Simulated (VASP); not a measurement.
Level of theory: PBEsol GGA, VASP's PBE PAW potentials (set 64) (plane waves; VASP).

VASP input:

### POSCAR
```
ZrSe2
1
    1.8751738649    -3.2478966312    -0.0000000000
    1.8751738649     3.2478966312     0.0000000000
    0.0000000000     0.0000000000     6.1563761000
Zr Se
1 2
Direct
  0.0000000000   1.0000000000   0.0000000000
  0.3333330000   0.6666670000   0.2558871914
  0.6666670000   0.3333330000   0.7441128086
```

**INCAR**
```
SYSTEM=ZrSe2
PREC=Accurate; ENCUT=400; LREAL=.FALSE.
LASPH=.TRUE.
EDIFF=1E-6; NELM=100; ALGO=Normal
LMAXMIX=4
ISMEAR=0; SIGMA=0.05
GGA=PS
IBRION=2; NSW=60; ISIF=3
EDIFFG=-0.02
LWAVE=.FALSE.; LCHARG=.FALSE.
```

**KPOINTS**
```
Automatic mesh
0
Gamma
  6 6 4
0 0 0
```

POTCAR, in this order: Zr_sv Se (PBE.64 set). Program: vasp_std.

Without a dispersion term in the relaxation, distances and binding between the weakly bound layers, chains or molecules are unreliable, and so is what depends on them.

Q: What does the run give for the energy per atom (σ→0), volume per atom, band gap (on the k-mesh)?

A: 
```
Property                          Result
------------------------  --------------
energy per atom (σ→0)     -6.930 eV/atom
band gap (on the k-mesh)         0.11 eV
volume per atom            24.81 Å³/atom
```

**OSZICAR**
```
...
       N       E                     dE             d eps       ncg     rms          rms(c)
DAV:   1    -0.207917928780E+02   -0.13758E-02   -0.79686E-02   768   0.212E+00    0.219E-01
DAV:   2    -0.207908156398E+02    0.97724E-03   -0.61215E-03   840   0.589E-01    0.985E-02
DAV:   3    -0.207906183989E+02    0.19724E-03   -0.48679E-04  1128   0.142E-01    0.445E-02
DAV:   4    -0.207905967282E+02    0.21671E-04   -0.12655E-04  1208   0.677E-02    0.283E-02
DAV:   5    -0.207906059266E+02   -0.91984E-05   -0.26793E-05  1280   0.290E-02    0.107E-02
DAV:   6    -0.207906068090E+02   -0.88247E-06   -0.55447E-06   848   0.145E-02
   7 F= -.20790607E+02 E0= -.20790448E+02  d E =-.267059E-03
```

The compound is ZrSe2 in the 1T layered structure. This run relaxes it. Symmetry was kept, so distortions that lower it aren't found. The start is the result of an earlier pass.
